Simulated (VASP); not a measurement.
All values below come from PBE GGA, VASP's PBE PAW potentials (set 64) (plane waves; VASP).

Input for VASP

### KPOINTS
```
Automatic mesh
0
Gamma
15 15 8
0 0 0
```

### INCAR
```
# general
SYSTEM = Mg
PREC   = Accurate
ENCUT  = 400   # plane-wave cut-off (eV)
LREAL  = .False.   # projection in real space or not
LASPH  = .True.   # aspherical one-centre terms

# electronic loop
EDIFF  = 1E-7   # SCF stop (eV)
NELM   = 100   # most electronic steps
ALGO   = Normal   # blocked Davidson

# smearing
ISMEAR = -5

# functional
GGA    = PE

# ions
ISIF   = 2

# output
LWAVE  = .False.
LCHARG = .True.
LORBIT = 11   # lm-projected
NEDOS  = 601   # DOS grid
```

### POSCAR
```
Mg
1
    1.6052003711    -2.7802890530     0.0000000000
    1.6052003711     2.7802890530    -0.0000000000
    0.0000000000    -0.0000000000     5.1135469503
Mg
2
Direct
  0.3333330000   0.6666670000   0.2500000000
  0.6666670000   0.3333330000   0.7500000000
```

POTCAR, in this order: Mg (PBE.64 set). Program: vasp_std.

Problem. What does the run give for the energy per atom (σ→0), band gap (on the k-mesh)?

Solution. 
```
Property                                                    Result
------------------------  ----------------------------------------
energy per atom (σ→0)                               -1.506 eV/atom
band gap (on the k-mesh)  none (metal, semimetal or under 0.01 eV)
```

### OSZICAR
```
...
DAV:   4    -0.302565713786E+01   -0.48354E-04   -0.50498E-04  2250   0.132E-01
DAV:   5    -0.302565739835E+01   -0.26049E-06   -0.27649E-06  2226   0.711E-03    0.978E-01
DAV:   6    -0.301960233293E+01    0.60551E-02   -0.56387E-04  1974   0.270E-01    0.627E-01
DAV:   7    -0.301214918042E+01    0.74532E-02   -0.22403E-03  1734   0.470E-01    0.346E-02
DAV:   8    -0.301217222447E+01   -0.23044E-04   -0.12322E-05  2568   0.299E-02    0.783E-03
DAV:   9    -0.301217740354E+01   -0.51791E-05   -0.13260E-06  1878   0.803E-03    0.647E-04
DAV:  10    -0.301217737923E+01    0.24313E-07   -0.47361E-09  1446   0.637E-04
   1 F= -.30121774E+01 E0= -.30121774E+01  d E =0.000000E+00
```

The compound is Mg in the hcp structure. It was relaxed first.
